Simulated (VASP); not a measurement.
# LaMg3 (Pm-3m) in VASP: further runs, part 2 of 2

VASP 6.6.1. Earlier steps stand in the parts before.

## (4) Single point, r2SCAN

This run uses another cell than the first one, of 28.82 Å³/atom.

Contents of POSCAR:

```
LaMg3
1.0
    4.8669671576      0.0000000000      0.0000000000
    0.0000000000      4.8669671576      0.0000000000
    0.0000000000      0.0000000000      4.8669671576
La Mg
1 3
Direct
    0.0000000000      0.0000000000      0.0000000000
    0.0000000000      0.5000000000      0.5000000000
    0.5000000000      0.0000000000      0.5000000000
    0.5000000000      0.5000000000      0.0000000000
```

Contents of INCAR.step1:

```
ALGO     = Normal         # electronic algorithm
EDIFF    = 1E-4           # SCF threshold, eV
ENCUT    = 520            # plane-wave cutoff, eV
GGA      = PE             # functional
ISMEAR   = -1             # smearing method
LASPH    = T              # aspherical terms in the spheres
LCHARG   = F              # write CHGCAR
LREAL    = F              # projectors in reciprocal space
LWAVE    = T              # write WAVECAR
NBANDS   = 16             # bands
NELM     = 60             # most SCF steps
PREC     = Accurate       # precision mode
SIGMA    = 0.05           # smearing width, eV
```

Contents of INCAR.step2:

```
ALGO     = Normal         # electronic algorithm
EDIFF    = 1E-6           # SCF threshold, eV
ENCUT    = 520            # plane-wave cutoff, eV
ISIF     = 2              # what is computed and relaxed
ISMEAR   = -1             # smearing method
ISTART   = 1            
LASPH    = T              # aspherical terms in the spheres
LCHARG   = F              # write CHGCAR
LMIXTAU  = T            
LREAL    = F              # projectors in reciprocal space
LWAVE    = F              # write WAVECAR
METAGGA  = R2SCAN         # meta-GGA
NBANDS   = 16             # bands
NELM     = 60             # most SCF steps
PREC     = Accurate       # precision mode
SIGMA    = 0.05           # smearing width, eV
```

Contents of KPOINTS:

```
k-points
0
Gamma
  10 10 10
```

Potentials or basis: VASP PAW PBE potentials, release 64 (La, Mg).

Launch:

```bash
cat potpaw_PBE.64/La/POTCAR potpaw_PBE.64/Mg/POTCAR > POTCAR
cp INCAR.step1 INCAR
mpirun -np 1 vasp_std > vasp.out
cp INCAR.step2 INCAR
mpirun -np 1 vasp_std > vasp.out
```

OUTCAR:

```text
EDIFF = 1E-6
   ENCUT = 520
   ISIF = 2
   ISMEAR = -1
   ISTART = 1
   LASPH = T
   LREAL = F
   METAGGA = R2SCAN
   NELM = 60
   PREC = Accurate

 ion  position               nearest neighbor table
   1  0.000  0.000  0.000-   2 3.44   3 3.44   4 3.44   2 3.44   3 3.44   2 3.44   4 3.44   2 3.44
                             3 3.44   4 3.44   3 3.44   4 3.44
   2  0.000  0.500  0.500-   1 3.44   3 3.44   4 3.44   1 3.44   4 3.44   1 3.44   3 3.44   1 3.44
                             3 3.44   4 3.44   4 3.44   3 3.44
   3  0.500  0.000  0.500-   1 3.44   2 3.44   4 3.44   1 3.44   4 3.44   2 3.44   4 3.44   4 3.44
                             1 3.44   2 3.44   1 3.44   2 3.44
   4  0.500  0.500  0.000-   1 3.44   2 3.44   3 3.44   2 3.44   3 3.44   1 3.44   3 3.44   3 3.44
                             1 3.44   2 3.44   2 3.44   1 3.44

  LATTYP: Found a simple cubic cell.
 ALAT       =     4.8669671576

  Lattice vectors:

 A1 = (   4.8669671576,   0.0000000000,   0.0000000000)
 A2 = (   0.0000000000,   4.8669671576,   0.0000000000)
 A3 = (   0.0000000000,   0.0000000000,   4.8669671576)

Analysis of symmetry for initial positions (statically):
=====================================================================
 Subroutine PRICEL returns:
 Original cell was already a primitive cell.

 Routine SETGRP: Setting up the symmetry group for a
 simple cubic supercell.

 Subroutine GETGRP returns: Found 48 space group operations
 (whereof 48 operations were pure point group operations)
 out of a pool of 48 trial point group operations.

The static configuration has the point symmetry O_h .

Analysis of symmetry for dynamics (positions and initial velocities):
=====================================================================
 Subroutine PRICEL returns:
 Original cell was already a primitive cell.

 Routine SETGRP: Setting up the symmetry group for a
 simple cubic supercell.
[... 128 lines left out ...]
     AMIX     =   0.40;   BMIX     =  1.00
     AMIX_MAG =   1.60;   BMIX_MAG =  1.00
  volume/ion in A,a.u.               =      28.82       194.50
  Fermi-wavevector in a.u.,A,eV,Ry     =   0.864900  1.634425 10.177873  0.748053
  Thomas-Fermi vector in A             =   1.983065
   LORBIT       =      0    0 simple, 1 ext, 2 COOP (PROOUT), +10 PAW based schemes
   METAGGA = R2SCAN    functional components
   LHFCALC =     F    Hartree Fock is set to
   AEXX    =    0.0000 exact exchange contribution
   IVDW    =     0    specifies the selected vdW correction
   LEPSILON=     F    determine dielectric tensor
   LRPA    =     F    only Hartree local field effects (RPA)
 non-spin polarized calculation
  energy-cutoff  :      520.00
  volume of cell :      115.29
 maximum number of plane-waves:      3136
   NGX = 19   NGY = 19   NGZ = 19

 number of electron      17.0000000 magnetization

 Free energy of the ion-electron system (eV)
  ---------------------------------------------------
  ext. energy  EPLUGINS =         0.00000000
  ---------------------------------------------------
  free energy    TOTEN  =       -42.32063455 eV

  energy without entropy =      -42.28196941  energy(sigma->0) =      -42.30130198

 E-fermi :   3.6409     XC(G=0):  -9.1388

 val. band max:        3.6403826274   @ k =   0.3000   0.2000   0.1000
 cond. band min:       3.6531287207   @ k =   0.3000   0.3000   0.3000
 fundamental gap:      0.0127460933
 Fermi energy:         3.6408704774

 k-point     1 :       0.0000    0.0000    0.0000
  band No.  band energies     occupation
      1     -30.3158      2.00000
      2     -13.5777      2.00000
      3     -13.5777      2.00000
      4     -13.5777      2.00000
      5      -2.0675      2.00000
      6       2.5411      2.00000
[... 433 lines left out ...]
      3     -13.5810      2.00000
      4     -13.5800      2.00000
      5      -1.2186      2.00000
      6       1.3209      2.00000
[... 8 lines left out ...]
     15       5.9114      0.00000
     16       5.9414      0.00000

 [... further k-points ...]

------------------------ aborting loop because EDIFF is reached ----------------------------------------

  FORCE on cell =-STRESS in cart. coord.  units (eV):
  Direction    XX          YY          ZZ          XY          YZ          ZX
  --------------------------------------------------------------------------------------
  -------------------------------------------------------------------------------------
  Total       -0.5560344     -0.5560344     -0.5560344     -0.0000000     -0.0000000     -0.0000000
  in kB       -7.7274641     -7.7274641     -7.7274641     -0.0000000     -0.0000000     -0.0000000
  external PRESSURE =      -7.7274641 kB  Pullay stress =       0.0000000 kB

 VOLUME and BASIS-vectors are now :
 -----------------------------------------------------------------------------
  energy-cutoff  :      520.00
  volume of cell :      115.29
      direct lattice vectors                 reciprocal lattice vectors
     4.866967158  0.000000000  0.000000000     0.205466766  0.000000000  0.000000000
     0.000000000  4.866967158  0.000000000     0.000000000  0.205466766  0.000000000
     0.000000000  0.000000000  4.866967158     0.000000000  0.000000000  0.205466766

 POSITION                                       TOTAL-FORCE (eV/Angst)
 -----------------------------------------------------------------------------------
      0.00000      0.00000      0.00000         0.000000      0.000000      0.000000
      0.00000      2.43348      2.43348         0.000000      0.000000      0.000000
      2.43348      0.00000      2.43348         0.000000      0.000000      0.000000
      2.43348      2.43348      0.00000         0.000000      0.000000      0.000000
 -----------------------------------------------------------------------------------
    total drift:                                0.000000      0.000000     -0.000000

  FREE ENERGIE OF THE ION-ELECTRON SYSTEM (eV)
  ---------------------------------------------------
  free  energy   TOTEN  =       -42.3206345477 eV

  energy  without entropy=      -42.2819694071  energy(sigma->0) =      -42.30130198
```

Wall time 3.5 min (1 thread of Intel Xeon 6975P-C (Granite Rapids), shared host); peak memory 0.31 GiB.

What came out:

* Free energy: -42.3206 eV
* Pressure: -0.8 GPa
* Band gap on the k mesh: zero (an odd number of electrons rules out a gap without spin polarisation)

Caveat: the PAW data sets were made with another functional, which shifts forces and pressure a little; spin-orbit coupling is left out, which moves the levels of the heavy elements.

## (5) The runs side by side

| cell | gap on the mesh (eV) | pressure (GPa) |
| --- | --- | --- |
| a = 4.802 Å, 4 atoms | none | 0.6 |
| a = 4.835 Å, 4 atoms | none | -0.1 |
| a = 4.867 Å, 4 atoms | none | -0.8 |

Alike in all rows: task single point; level r2SCAN; potentials or basis VASP PAW PBE potentials, release 64 (La, Mg); no spin polarisation; k mesh 10 × 10 × 10; cutoff (eV) 520; smearing fermi-dirac 0.05 eV.

Caveats: the PAW data sets were made with another functional, which shifts forces and pressure a little; spin-orbit coupling is left out, which moves the levels of the heavy elements.

Total energies depend on the potentials used, so only differences within one code and one set of settings carry meaning.
